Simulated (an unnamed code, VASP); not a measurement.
# SnSeO: VASP beside the unnamed code, part 2 of 2

Wanted: the spread between two codes on one cell, functional and k mesh. Of the first pair: The structure shown is the start of the unnamed-code relaxation below; VASP solves that cell, so the two are compared at the walk's first step.

VASP 6.6.1 and the unnamed code.

So far: Starting point; the unnamed code: relaxation, PBE; VASP: single point, PBE, start cell, pair 1.

### Step 3. VASP: single point, PBE, start cell, pair 1 (continued)

Level of this step: PBE; plane waves and PAW (Sn_d, O, Se) (VASP).

Numbers of over 12 decimals in the logs are rounded to 6 here.

OUTCAR, selected parts (step 3):

```text
ion  position               nearest neighbor table
   1  0.000  0.000  0.500-   2 2.39   3 2.39   3 2.39   2 2.39   3 2.39   2 2.39
   2  0.333  0.667  0.542-   1 2.39   1 2.39   1 2.39
   3  0.667  0.333  0.458-   1 2.39   1 2.39   1 2.39

  LATTYP: Found a hexagonal cell.
 ALAT       =     3.3834760000
 C/A-ratio  =     9.6646170979

 Subroutine GETGRP returns: Found  6 space group operations
 (whereof  6 operations were pure point group operations)

The static configuration has the point symmetry C_3v.

 Found     12 irreducible k-points:

   k-points           NKPTS =     12   k-points in BZ     NKDIM =     12   number of bands    NBANDS=     19

   dimension x,y,z NGX =    28 NGY =   28 NGZ =  250
   dimension x,y,z NGXF=    56 NGYF=   56 NGZF=  500

   ENCUT  =  520.0 eV  38.22 Ry    6.18 a.u.   6.29  6.29 60.80*2*pi/ulx,y,z

   NELECT =      26.0000    total number of electrons

 k-points in reciprocal lattice and weights: Automatic mesh
   0.00000000  0.00000000  0.00000000       0.012
   0.11111111 -0.00000000  0.00000000       0.074
   0.22222222 -0.00000000  0.00000000       0.074
   0.33333333 -0.00000000  0.00000000       0.074
   0.44444444 -0.00000000  0.00000000       0.074
   0.11111111  0.11111111  0.00000000       0.074
   0.22222222  0.11111111  0.00000000       0.148
   0.33333333  0.11111111  0.00000000       0.148
   0.44444444  0.11111111  0.00000000       0.074
   0.22222222  0.22222222  0.00000000       0.074
   0.33333333  0.22222222  0.00000000       0.148
   0.33333333  0.33333333  0.00000000       0.025

 dipolmoment           0.000000      0.000000      0.199564 electrons x Angstroem

 average (electrostatic) potential at core
       1-111.6939       2 -78.6605       3 -63.0696

 E-fermi :  -4.7472

 k-point     1 :       0.0000    0.0000    0.0000
  band No.  band energies     occupation
    ...
      9      -6.0512      2.00000
     10      -5.6386      2.00000
     11      -5.6386      2.00000
     12      -5.2463      2.00000
     13      -5.2463      2.00000
     14      -2.8726      0.00000
     15      -0.7750      0.00000
     16      -0.1271      0.00000
     17       0.3801      0.00000
     18       1.1594      0.00000
    ...

 k-point     2 :       0.1111   -0.0000    0.0000
  band No.  band energies     occupation
    ...
      9      -6.8189      2.00000
     10      -6.0042      2.00000
     11      -5.9862      2.00000
     12      -5.6785      2.00000
     13      -5.2232      2.00000
     14      -2.4550      0.00000
     15      -0.1467      0.00000
     16       0.0749      0.00000
     17       0.5774      0.00000
     18       1.1752      0.00000
    ...

 k-point     3 :       0.2222   -0.0000    0.0000
  band No.  band energies     occupation
    ...
      9      -8.7250      2.00000
     10      -6.6930      2.00000
     11      -6.5165      2.00000
     12      -5.7561      2.00000
     13      -5.2783      2.00000
     14      -1.9709      0.00000
     15      -0.7284      0.00000
     16       0.5245      0.00000
     17       1.1685      0.00000
     18       1.7317      0.00000
    ...

  Total        7.8690407      7.8690398      3.1694260      0.0000000     -0.0000000      0.0000000
  in kB       38.8890930     38.8890885     15.6634217      0.0000000     -0.0000000      0.0000000
  external PRESSURE =      31.1472011 kB  Pullay stress =       0.0000000 kB

  energy-cutoff  :      520.00
  volume of cell :      324.19
      direct lattice vectors                 reciprocal lattice vectors
     3.383476000  0.000000000  0.000000000     0.295554040  0.170638214  0.000000000
    -1.691738000  2.930176000  0.000000000     0.000000000  0.341276428  0.000000000
     0.000000000  0.000000000 32.700000000     0.000000000  0.000000000  0.030581040

 POSITION                                       TOTAL-FORCE (eV/Angst)
 -----------------------------------------------------------------------------------
      0.00000      0.00000     16.35000         0.000000      0.000000      8.964401
     -0.00000      1.95345     17.72484        -0.000000      0.000000     -3.321584
      1.69174      0.97673     14.97516         0.000000      0.000000     -5.642817
 -----------------------------------------------------------------------------------
    total drift:                               -0.000000      0.000004     -0.000028

  FREE ENERGIE OF THE ION-ELECTRON SYSTEM (eV)
  ---------------------------------------------------
  free  energy   TOTEN  =       -12.4112216703 eV

  energy  without entropy=      -12.4112216702  energy(sigma->0) =      -12.41122167

 vacuum level on the upper side and lower side of the slab         3.828         0.185

 total charge
# of ion       s       p       d       tot
------------------------------------------
    1        1.030   1.166  10.226  12.422
    2        1.597   3.206   0.000   4.804
    3        1.483   2.563   0.064   4.110
--------------------------------------------------
tot          4.110   6.936  10.291  21.336

[... 3 further parts left out ...]
```

### Step 4. Side by side

Known differences besides the potentials themselves: the unnamed code cuts the interaction across the vacuum, VASP repeats the sheet with a dipole correction (LDIPOL); the data sets hold 36 valence electrons in the unnamed code (on its PAW soft_1 files) and 26 in VASP; the cutoff is 420 eV in the unnamed code and 520 eV in VASP. Total energies have different zeros and are not compared.

Forces (eV/Å; atoms numbered as in POSCAR):

```
atom       unnamed x, y, z          VASP x, y, z
 Sn1   0.000, 0.000, 8.940   0.000, 0.000, 8.964
  O2  0.000, 0.000, -3.344  0.000, 0.000, -3.322
 Se3  0.000, 0.000, -5.596  0.000, 0.000, -5.643
```

The forces differ by 19 meV/Å r.m.s., which is 0.5 % of the r.m.s. force of 3.700 eV/Å (both taken over all components). Where the cell holds vacuum, a pressure given here is an average over it and none of the material.

### Step 5. The unnamed code: relaxation, PBE

This run makes the geometry at which the two programs are then compared.

The structure compared here is the end of the unnamed-code relaxation.

This is the run of step 2 again, met here at its other cell.

### Step 6. VASP: single point, PBE, relaxed cell, pair 2

The same cell, functional, mesh and smearing now go to VASP, with its own data sets.

INCAR

```
SYSTEM = SnSeO
PREC = Accurate
ENCUT = 520
EDIFF = 1E-06
NELM = 120
ISMEAR = -1
SIGMA = 0.02
LREAL = .FALSE.
ALGO = Normal
GGA = PE
NBANDS = 19
LORBIT = 11
LWAVE = .FALSE.
LCHARG = .FALSE.
ISIF = 2
LDIPOL = .TRUE.
IDIPOL = 3
DIPOL = 0.5 0.5 0.5
LVHAR = .TRUE.
LASPH = .TRUE.
GGA_COMPAT = .FALSE.
NELMDL = -8
```

POSCAR

```
SnSeO
1.0
    3.5467377295      0.0000000000      0.0000000000
   -1.7733688647      3.0715649743      0.0000000000
    0.0000000000      0.0000000000     32.7000000000
Sn O Se
1 1 1
Direct
    0.0000000000      0.0000000000      0.5078997784
    0.3333333333      0.6666666667      0.5357272014
    0.6666666667      0.3333333333      0.4563730202
```

KPOINTS

```
Automatic mesh
0
Gamma
9 9 1
0 0 0
```

Potentials, in the order of the species: Sn_d, O and Se (PBE family, release 64).

Launch:

```bash
> mpirun -np 1 vasp_std
```

The log of the run:

```text
[... set-up lines as in an earlier step ...]
 entering main loop
       N       E                     dE             d eps       ncg     rms          rms(c)
DAV:   1     0.200082010672E+03    0.20008E+03   -0.10772E+04   552   0.103E+03
DAV:   2     0.156452448795E+02   -0.18444E+03   -0.17850E+03   625   0.229E+02
DAV:   3    -0.150841432666E+02   -0.30729E+02   -0.30610E+02   552   0.109E+02
DAV:   4    -0.161416417223E+02   -0.10575E+01   -0.10559E+01   676   0.239E+01
[...]
DAV:  23    -0.142139059139E+02   -0.21827E-05   -0.29149E-08   514   0.132E-03    0.403E-04
DAV:  24    -0.142139073438E+02   -0.14299E-05   -0.21239E-08   461   0.714E-04    0.109E-04
DAV:  25    -0.142139082605E+02   -0.91671E-06   -0.17315E-08   497   0.475E-04
   1 F= -.14213908E+02 E0= -.14213560E+02  d E =-.697149E-03
```

Parts of OUTCAR (step 6):

```text
  Total        0.1058421      0.1058421      0.0170337      0.0000000      0.0000000     -0.0000000
  in kB        0.4760278      0.4760278      0.0766097      0.0000000      0.0000000     -0.0000000
  external PRESSURE =       0.3428884 kB  Pullay stress =       0.0000000 kB

 POSITION                                       TOTAL-FORCE (eV/Angst)
 -----------------------------------------------------------------------------------
      0.00000      0.00000     16.60832         0.000000      0.000000     -0.025526
     -0.00000      2.04771     17.51828         0.000000      0.000000      0.035669
      1.77337      1.02385     14.92340        -0.000000     -0.000000     -0.010143
 -----------------------------------------------------------------------------------
    total drift:                               -0.000000      0.000000     -0.000565

  FREE ENERGIE OF THE ION-ELECTRON SYSTEM (eV)
  ---------------------------------------------------
  free  energy   TOTEN  =       -14.2139082605 eV

  energy  without entropy=      -14.2132111118  energy(sigma->0) =      -14.21355969

[... 1 part as in an earlier step ...]

[... 2 further parts left out ...]
[key lines of the parts left out:]
E-fermi :  -3.6238
```

### Step 7. Differences

What differs besides the data sets and the points named for the pairs above, as far as they apply: the data sets hold 36 valence electrons in the unnamed code (on its PAW soft_1 files) and 26 in VASP. Total energies have different zeros and are not compared.

The largest component of a force difference here is 39 meV/Å. Where the cell holds vacuum, a pressure given here is an average over it and none of the material.

### Step 8. Further runs

Further runs change the set-up of one program: the unnamed code's method, potentials or start, or VASP's data sets, cutoff or form of LDA. The table gives that difference for each run.

```
                                       run  r.m.s. force difference (meV/Å)
                                  as above                               17
VASP with the data sets Sn_sv_GW, O and Se                              8.4
```

### Step 9. What came out

| Quantity | Value |
| --- | --- |
| r.m.s. force difference (single point, PBE, start cell, pair 1) | 0.52 % of the r.m.s. force |
| r.m.s. force difference (single point, PBE, relaxed cell, pair 2) | 17 meV/Å |

The r.m.s. force difference is 17 meV/Å (single point, PBE, relaxed cell, pair 2), beyond the 12 meV/Å picked in this series as the mark of a large difference. The data sets hold unlike numbers of valence electrons (36 in the unnamed code and 26 in VASP), so part of the differences may come from the potentials. Single point, PBE, relaxed cell, pair 2, VASP with the data sets Sn_sv_GW, O and Se: r.m.s. force difference goes from 17 to 8.4 meV/Å. Such differences can come from data sets, numerical settings and the points named under the comparisons, not from the functional's error against experiment.

[Lines on the potential files, build, host, timing and source positions are cut from VASP's logs without a mark.]

[Logs are printed without paths, hosts, clocks, repeated set-up lines and the standing remarks that a program may print on its own settings, such as how far it seeks lower states.]

[Hosts, paths, dates, database ids (printed as entryN), source tags and the programs' standing remarks are cut or masked in the printed files.]

[VASP runs that did not converge can be left out without a line of their own.]
